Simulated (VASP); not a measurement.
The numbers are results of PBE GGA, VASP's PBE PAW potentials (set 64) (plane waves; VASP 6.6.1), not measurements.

A VASP calculation is set up with these files.

**POSCAR**
```
Cd(001) slab
1
    3.0048406256     0.0000000000     0.0000000000
   -1.5024203128     2.6022686153     0.0000000000
    0.0000000000     0.0000000000    33.5298042713
Cd
6
Direct
  0.6666670000   0.3333330000   0.3678301054
  0.3333330000   0.6666670000   0.2793341894
  0.6666670000   0.3333330000   0.5447988252
  0.3333330000   0.6666670000   0.4552011748
  0.6666670000   0.3333330000   0.7206658106
  0.3333330000   0.6666670000   0.6321698946
```

### INCAR
```
ISMEAR = 1   ! Methfessel-Paxton
NELM = 100
SYSTEM = Cd(001) slab
LASPH = .TRUE.
EDIFF = 1E-6   ! SCF stop (eV)
LREAL = .FALSE.
DIPOL = 0.5 0.5 0.5
IDIPOL = 3
LWAVE = .FALSE.
SIGMA = 0.1   ! width (eV)
ALGO = Normal
LDIPOL = .TRUE.
LVHAR = .TRUE.
ENCUT = 400   ! plane-wave cut-off (eV)
LORBIT = 11   ! lm-projected
NELMIN = 4
GGA = PE   ! PBE
LMAXMIX = 4
PREC = Normal
LCHARG = .FALSE.
```

KPOINTS:
```
Automatic mesh
0
Gamma
11 11 1
```

POTCAR, in this order: Cd (PBE.64 set). Program: vasp_std. Read from the step before: WAVECAR.

Output

File OUTCAR:
```
 ion  position               nearest neighbor table
   1  0.667  0.333  0.368-   4 3.40   4 3.40   4 3.40   2 3.44   2 3.44   2 3.44
   2  0.333  0.667  0.279-   1 3.44   1 3.44   1 3.44
   3  0.667  0.333  0.545-   6 3.40   6 3.40   6 3.40   4 3.47   4 3.47   4 3.47
   4  0.333  0.667  0.455-   1 3.40   1 3.40   1 3.40   3 3.47   3 3.47   3 3.47
   5  0.667  0.333  0.721-   6 3.44   6 3.44   6 3.44
   6  0.333  0.667  0.632-   3 3.40   3 3.40   3 3.40   5 3.44   5 3.44   5 3.44
  LATTYP: Found a hexagonal cell.
 ALAT       =     3.0048406256
 C/A-ratio  =    11.1585965610
 Subroutine PRICEL returns:
 Original cell was already a primitive cell.
 Subroutine GETGRP returns: Found 12 space group operations
The static configuration has the point symmetry D_3d.
The dynamic configuration has the point symmetry D_3d.
 Subroutine INISYM returns: Found 12 space group operations
 Subroutine IBZKPT returns following result:
 Found     16 irreducible k-points:

 Following reciprocal coordinates:
            Coordinates               Weight
  0.000000  0.000000  0.000000      1.000000
  0.090909  0.000000  0.000000      6.000000
  0.181818  0.000000  0.000000      6.000000
  0.272727  0.000000  0.000000      6.000000
...
```

OSZICAR:
```
       N       E                     dE             d eps       ncg     rms          rms(c)
DAV:   1    -0.421498604174E+01   -0.42150E+01   -0.29428E-05  1455   0.611E-02    0.662E-03
DAV:   2    -0.421498601975E+01    0.21995E-07   -0.86280E-05  1105   0.113E-01    0.655E-03
DAV:   3    -0.421498262559E+01    0.33942E-05   -0.26671E-05   966   0.626E-02    0.119E-03
DAV:   4    -0.421498263331E+01   -0.77243E-08   -0.13152E-06   948   0.666E-03
   1 F= -.42149826E+01 E0= -.42143754E+01  d E =-.182161E-02
```

**OUTCAR**
```
------------------------ aborting loop because EDIFF is reached ----------------------------------------
  FORCE on cell =-STRESS in cart. coord.  units (eV):
  Direction    XX          YY          ZZ          XY          YZ          ZX
  --------------------------------------------------------------------------------------
  Total       -1.3689476     -1.3689479     -0.5123196      0.0000000      0.0000000      0.0000000
  in kB       -8.3655179     -8.3655198     -3.1307400      0.0000000      0.0000000      0.0000000
  external PRESSURE =      -6.6205926 kB  Pullay stress =       0.0000000 kB
  volume of cell :      262.18
      direct lattice vectors                 reciprocal lattice vectors
     3.004840626  0.000000000  0.000000000     0.332796352  0.192140042  0.000000000
    -1.502420313  2.602268615  0.000000000     0.000000000  0.384280083  0.000000000
     0.000000000  0.000000000 33.529804271     0.000000000  0.000000000  0.029824212
 POSITION                                       TOTAL-FORCE (eV/Angst)
 -----------------------------------------------------------------------------------
      1.50242      0.86742     12.33327         0.000000      0.000000     -0.022994
     -0.00000      1.73485      9.36602        -0.000000      0.000000     -0.002441
      1.50242      0.86742     18.26700        -0.000000      0.000000      0.014928
     -0.00000      1.73485     15.26281        -0.000000      0.000000     -0.014928
      1.50242      0.86742     24.16378         0.000000     -0.000000      0.002441
     -0.00000      1.73485     21.19653        -0.000000     -0.000000      0.022994
 -----------------------------------------------------------------------------------
    total drift:                                0.000000     -0.000000      0.000000
  FREE ENERGIE OF THE ION-ELECTRON SYSTEM (eV)
  ---------------------------------------------------
  free  energy   TOTEN  =        -4.2149826333 eV

  energy  without entropy=       -4.2131610187  energy(sigma->0) =       -4.21437543

 total charge

# of ion       s       p       d       tot
------------------------------------------
    1        0.529   0.284   9.482  10.294
    2        0.537   0.263   9.482  10.282
    3        0.530   0.281   9.482  10.294
    4        0.530   0.281   9.482  10.294
    5        0.537   0.263   9.482  10.282
    6        0.529   0.284   9.482  10.294
--------------------------------------------------
tot          3.192   1.657  56.893  61.742
```
(Selected blocks of OUTCAR.)

The cell is a thin slab with vacuum, built from Cd (hcp): (001) face.
